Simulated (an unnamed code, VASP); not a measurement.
# GeCl2 in two plane-wave programs, part 2 of 2

Wanted: the spread between two codes on one cell, functional and k mesh. Of the first pair: The structure shown is the end of the unnamed-code relaxation below.

VASP 6.6.1 and the unnamed code.

So far. Step 3 (VASP: single point, PBE, relaxed cell, pair 1): The run ends at a pressure of -0.04 GPa, with forces up to 5.7e-4 eV/Å.

## 6. VASP: single point, PBE, start cell, pair 2

Level of this step: PBE; plane waves and PAW (Ge_d, Cl) (VASP).

The same cell, functional, mesh and smearing now go to VASP, with its own data sets.

INCAR

```
SYSTEM = GeCl2
PREC = Accurate
ENCUT = 410
EDIFF = 1E-06
NELM = 120
ISMEAR = 0
SIGMA = 0.1
LREAL = .FALSE.
ALGO = Normal
GGA = PE
NBANDS = 20
LORBIT = 11
LWAVE = .FALSE.
LCHARG = .FALSE.
ISIF = 2
LDIPOL = .TRUE.
IDIPOL = 3
DIPOL = 0.5 0.5 0.342
LVHAR = .TRUE.
LASPH = .TRUE.
GGA_COMPAT = .FALSE.
EFERMI = MIDGAP
NELMDL = -8
KPAR = 2
```

POSCAR

```
GeCl2
1.0
    3.8500010000      0.0000000000      0.0000000000
   -1.9250010000      3.3341990000      0.0000000000
    0.0000000000      0.0000000000     29.2000000000
Ge Cl
1 2
Direct
    0.0000000000      0.0000000000      0.3424657534
    0.3333333333      0.6666666667      0.3886986301
    0.6666666667      0.3333333333      0.2962328767
```

KPOINTS

```
Automatic mesh
0
Gamma
6 6 1
0 0 0
```

Potentials, in the order of the species: Ge_d and Cl (PBE family, release 64).

Command:

```sh
> mpirun -np 2 vasp_std
```

Numbers of over 12 decimals in the logs are rounded to 6 here.

The program printed:

```text
[... set-up lines as in an earlier step ...]
 entering main loop
       N       E                     dE             d eps       ncg     rms          rms(c)
DAV:   1     0.207373953084E+03    0.20737E+03   -0.10460E+04   336   0.103E+03
DAV:   2     0.255136885428E+02   -0.18186E+03   -0.17598E+03   368   0.229E+02
DAV:   3    -0.944445128971E+01   -0.34958E+02   -0.34778E+02   376   0.113E+02
DAV:   4    -0.105713853917E+02   -0.11269E+01   -0.11239E+01   356   0.277E+01
[...]
DAV:  20    -0.103185290886E+02   -0.30312E-05   -0.20958E-07   292   0.249E-03    0.753E-04
DAV:  21    -0.103185317407E+02   -0.26522E-05   -0.19595E-07   280   0.263E-03    0.980E-04
DAV:  22    -0.103185318517E+02   -0.11095E-06   -0.72911E-09   212   0.870E-04
   1 F= -.10318532E+02 E0= -.10318532E+02  d E =-.105428E-53
```

From OUTCAR (step 6):

```text
  Total        2.5742648      2.5742653      2.3469012     -0.0000004      0.0000000      0.0000000
  in kB       11.0034429     11.0034451     10.0315993     -0.0000017      0.0000000      0.0000000
  external PRESSURE =      10.6794958 kB  Pullay stress =       0.0000000 kB

 POSITION                                       TOTAL-FORCE (eV/Angst)
 -----------------------------------------------------------------------------------
      0.00000      0.00000     10.00000         0.000000      0.000000      0.000000
     -0.00000      2.22280     11.35000        -0.000000      0.000000      0.902209
      1.92500      1.11140      8.65000         0.000000      0.000000     -0.902209
 -----------------------------------------------------------------------------------
    total drift:                               -0.000000     -0.000000     -0.000072

  FREE ENERGIE OF THE ION-ELECTRON SYSTEM (eV)
  ---------------------------------------------------
  free  energy   TOTEN  =       -10.3185318517 eV

  energy  without entropy=      -10.3185318517  energy(sigma->0) =      -10.31853185

[... 3 further parts left out ...]
[key lines of the parts left out:]
E-fermi :  -3.6160
```

The run ends at a pressure of 1.07 GPa, with forces up to 0.90 eV/Å.

## 7. Differences

What differs besides the data sets and the points named for the pairs above, as far as they apply: the unnamed code takes its cutoff from its data sets, VASP runs at 410 eV. Total energies have different zeros and are not compared.

Forces (eV/Å; atoms numbered as in POSCAR):

```csv
atom,"unnamed code x, y, z","VASP x, y, z"
Ge1,"0.000, 0.000, 0.000","0.000, 0.000, 0.000"
Cl2,"0.000, 0.000, 0.900","0.000, 0.000, 0.902"
Cl3,"0.000, 0.000, -0.900","0.000, 0.000, -0.902"
```

The forces differ by 1.2 meV/Å r.m.s., which is 0.3 % of the r.m.s. force of 0.425 eV/Å (both taken over all components). Where the cell holds vacuum, a pressure given here is an average over it and none of the material.

## 8. The unnamed code: relaxation, PBE

The two programs are compared at the cell with which this relaxation starts, whose forces are those of its first step. This pair takes another cell of the material, with 9 atoms against 3 for the pair before.

The structure compared here is the start of the unnamed-code relaxation; VASP solves that cell, so the two are compared at the walk's first step.

input.yaml

```yaml
crystal:
  lattice:
    - [5.9083059428, 3.4111620265, 0.0]
    - [1.0e-10, 6.822324053, 0.0]
    - [0.0, 0.0, 29.2]
  atoms:
    - { symbol: Ge, position: [-3.679e-07, 3.679e-07, 0.3458894801] }
    - { symbol: Ge, position: [0.3333333333, 0.3333333333, 0.3424658309] }
    - { symbol: Ge, position: [0.6666670345, 0.6666662988, 0.3390419492] }
    - { symbol: Cl, position: [0.0186183012, 0.2960984816, 0.3928477789] }
    - { symbol: Cl, position: [0.2960984815, 0.6852837042, 0.3928477647] }
    - { symbol: Cl, position: [0.6852859187, 1.0186164636, 0.3928477718] }
    - { symbol: Cl, position: [0.3705681852, 0.9813837249, 0.2920837422] }
    - { symbol: Cl, position: [0.6480496292, 0.3705681852, 0.292083728] }
    - { symbol: Cl, position: [-0.0186184897, 0.6480494407, 0.2920837351] }
  periodic: [true, true, false]
kpoints:
  mp_grid: { grid: [6, 6, 1] }
hamiltonian:
  xc: pbe
  pseudopotentials: { kind: paw, paw: { folder: soft_1 } }
scf:
  occupations: { method: fixed }
output:
  forces: true
  stress: true
  eigenvalues: true
  write_density: true
  write_potential: true
  elf: true
  volumetric_format: npy
relax:
  adjacent_minimum: "off"
  f_tol: 0.002
  max_steps: 120
  cell: { stress_2d_tol: 0.005 }
```

Command:

```sh
> dft run input.yaml --threads 8 --pin off --max-ram 16384MiB --backend cpu --events-out ev --progress --plain --runs-dir out
```

The program printed:

```text
[...]
Crystal: 9 atoms, lattice volume = 1177.005 Å³
Basis set: ecut = 420 eV, 23113 PW (Γ), exchange–correlation on 96×96×400 points (8 copies of the dense FFT grid, shifted against one another)
Bands: 51, of which v1, the nominal top of the filled ones, is band 42 counted from 1 (41 counted from 0)
Symmetry: 6 space group operations
[...]
- { symbol: Ge, position: [0.333333, 0.333333, 0.342466] }
    - { symbol: Ge, position: [0.666667, 0.666667, 0.338188] }
    - { symbol: Cl, position: [0.058531, 0.252587, 0.393083] }
    - { symbol: Cl, position: [0.252587, 0.688881, 0.393083] }
    - { symbol: Cl, position: [0.688881, 1.058531, 0.393083] }
    - { symbol: Cl, position: [0.414079, 0.977785, 0.291848] }
    - { symbol: Cl, position: [0.608135, 0.414079, 0.291848] }
    - { symbol: Cl, position: [-0.022215, 0.608135, 0.291848] }
[key lines of the parts left out:]
SCF converged after 8 iterations
Free energy (F): -19369.123373 eV
Fermi energy:    -7.142733 eV
P = ½ c Tr σ = 0.0029 N/m
```

Elapsed: 66 s, on 8 threads of Arm Neoverse V2, shared host; peak memory 2.8 GiB.

## 9. VASP: single point, PBE, start cell, pair 3

The same cell, functional and mesh now go to VASP, with its own data sets.

INCAR, as its differences from that of step 6:

```diff
@@ -6,3 +6,3 @@
 ISMEAR = 0
-SIGMA = 0.1
+SIGMA = 0.01
 LREAL = .FALSE.
@@ -10,3 +10,3 @@
 GGA = PE
-NBANDS = 20
+NBANDS = 52
 LORBIT = 11
```

POSCAR

```
GeCl2
1.0
    5.9083060000      3.4111620000      0.0000000000
    0.0000000000      6.8223240000      0.0000000000
    0.0000000000      0.0000000000     29.2000000000
Ge Cl
3 6
Direct
    0.0000000282      0.0000000283      0.3458895205
    0.3333333615      0.3333333616      0.3424657534
    0.6666666948      0.6666666949      0.3390419863
    0.0186176184      0.2960981952      0.3928477739
    0.2960981951      0.6852842711      0.3928477739
    0.6852842710      0.0186176185      0.3928477739
    0.3705685279      0.9813824521      0.2920837328
    0.6480491046      0.3705685280      0.2920837328
    0.9813824520      0.6480491047      0.2920837328
```

KPOINTS is that of step 6.

Command:

```sh
> mpirun -np 2 vasp_std
```

The program printed:

```text
[banner, memory and clock lines left out]
running    2 mpi-ranks, on    1 nodes
[...]
LDA part: xc-table for (Slater+PW92), standard interpolation
 POSCAR, INCAR and KPOINTS ok, starting setup
[...]
entering main loop
       N       E                     dE             d eps       ncg     rms          rms(c)
DAV:   1     0.707926027978E+03    0.70793E+03   -0.30522E+04   976   0.120E+03
DAV:   2     0.120666138619E+03   -0.58726E+03   -0.57331E+03  1252   0.258E+02
DAV:   3    -0.237994789828E+02   -0.14447E+03   -0.14300E+03  1016   0.139E+02
DAV:   4    -0.324531093934E+02   -0.86536E+01   -0.85514E+01  1088   0.448E+01
[...]
DAV:  21    -0.315351352450E+02   -0.39830E-05   -0.21294E-07   648   0.177E-03    0.653E-04
DAV:  22    -0.315351379126E+02   -0.26676E-05   -0.21511E-07   620   0.169E-03    0.575E-04
DAV:  23    -0.315351384468E+02   -0.53419E-06   -0.43636E-08   580   0.115E-03
   1 F= -.31535138E+02 E0= -.31535138E+02  d E =0.000000E+00
```

OUTCAR, selected parts (step 9):

```text
  Total        1.2717149      1.2717148      0.7794879     -0.0000000      0.0000000      0.0000000
  in kB        1.7311000      1.7310999      1.0610645     -0.0000000      0.0000000      0.0000000
  external PRESSURE =       1.5077548 kB  Pullay stress =       0.0000000 kB

 POSITION                                       TOTAL-FORCE (eV/Angst)
 -----------------------------------------------------------------------------------
      0.00000      0.00000     10.09997         0.000000      0.000000     -0.086000
      1.96944      3.41116     10.00000         0.000000      0.000000      0.000000
      3.93887      6.82232      9.90003         0.000000      0.000000      0.086000
      0.11000      2.08359     11.47115         0.151307      0.026587      0.120644
      1.74944      5.68527     11.47115        -0.052628     -0.144329      0.120644
      4.04887      2.46463     11.47115        -0.098679      0.117742      0.120644
      2.18943      7.95938      8.52884         0.052628      0.144329     -0.120644
      3.82887      4.73874      8.52884        -0.151307     -0.026587     -0.120644
      5.79831      7.76886      8.52884         0.098679     -0.117742     -0.120644
 -----------------------------------------------------------------------------------
    total drift:                               -0.001225     -0.002125      0.000948

  FREE ENERGIE OF THE ION-ELECTRON SYSTEM (eV)
  ---------------------------------------------------
  free  energy   TOTEN  =       -31.5351384468 eV

  energy  without entropy=      -31.5351384468  energy(sigma->0) =      -31.53513845

[... 3 further parts left out ...]
[key lines of the parts left out:]
E-fermi :  -3.9848
```

The run ends at a pressure of 0.15 GPa, with forces up to 0.20 eV/Å.

## 10. Comparison

What differs besides the data sets and the points named for the pairs above, as far as they apply: fixed occupations in the unnamed code, narrow Gaussian smearing in VASP. Total energies have different zeros and are not compared.

Forces (eV/Å; atoms numbered as in POSCAR):

```
atom         unnamed x, y, z            VASP x, y, z
 Ge1    0.000, 0.000, -0.083    0.000, 0.000, -0.086
 Ge2     0.000, 0.000, 0.000     0.000, 0.000, 0.000
 Ge3     0.000, 0.000, 0.083     0.000, 0.000, 0.086
 Cl4     0.151, 0.026, 0.118     0.151, 0.027, 0.121
 Cl5   -0.053, -0.144, 0.118   -0.053, -0.144, 0.121
 Cl6    -0.098, 0.118, 0.118    -0.099, 0.118, 0.121
 Cl7    0.053, 0.144, -0.118    0.053, 0.144, -0.121
 Cl8  -0.151, -0.026, -0.118  -0.151, -0.027, -0.121
 Cl9   0.098, -0.118, -0.118   0.099, -0.118, -0.121
```

The forces differ by 1.6 meV/Å r.m.s., which is 1.7 % of the r.m.s. force of 0.095 eV/Å (both taken over all components). Where the cell holds vacuum, a pressure given here is an average over it and none of the material.

## 11. Results

- difference in gap on the k mesh (single point, PBE, relaxed cell, pair 1): -0.0018 eV
- r.m.s. force difference (single point, PBE, start cell, pair 2): 0.28 % of the r.m.s. force
- r.m.s. force difference (single point, PBE, start cell, pair 3): 1.6 meV/Å

What this shows: The r.m.s. force difference is 1.6 meV/Å (single point, PBE, start cell, pair 3), within the 12 meV/Å picked in this series as the mark of a large difference. 3 further pairs of this series are not shown here. How closely two codes agree says nothing of how well the functional describes the real material.

[Lines on the potential files, build, host, timing and source positions are cut from VASP's logs without a mark.]

[Logs are printed without paths, hosts, clocks, repeated set-up lines and the standing remarks that a program may print on its own settings, such as how far it seeks lower states.]

[Hosts, paths, dates, database ids (printed as entryN), source tags and the programs' standing remarks are cut or masked in the printed files.]

[VASP runs that did not converge can be left out without a line of their own.]
